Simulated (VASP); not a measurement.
Consider the following.

```
CELL_PARAMETERS angstrom
     -2.18557     2.18557     2.18557
      2.18557    -2.18557     2.18557
      2.18557     2.18557    -2.18557
ATOMIC_POSITIONS crystal
  Ba 0.00000 0.00000 0.00000
```

Method: PBEsol GGA, VASP's PBE PAW potentials (set 64) (plane waves; VASP). Run with 500 eV cut-off, 12×12×12 Γ-centred mesh, first-order Methfessel-Paxton smearing of 0.10 eV, potentials Ba_sv.

Energy and stress use the plane-wave basis of the starting cell.

### Question
The ions, cell shape and volume at an external pressure of 10.0 GPa are relaxed. What does this cell relax into?

### Answer

```
CELL_PARAMETERS angstrom
     -2.05917     2.05917     2.05917
      2.05917    -2.05917     2.05917
      2.05917     2.05917    -2.05917
ATOMIC_POSITIONS crystal
  Ba 0.00000 0.00000 0.00000
```
Space group Im-3m (229), at a tolerance of 0.03 Å.

### Question
How do energy and volume change from the first to the last step?

### Answer
The energy (σ→0) changes by +306.5 meV/atom and the volume by -16.4 %, in 3 ionic steps.

The compound is Ba in the bcc structure. This run relaxes it under an external pressure of 10 GPa. Symmetry was kept, so distortions that lower it aren't found.
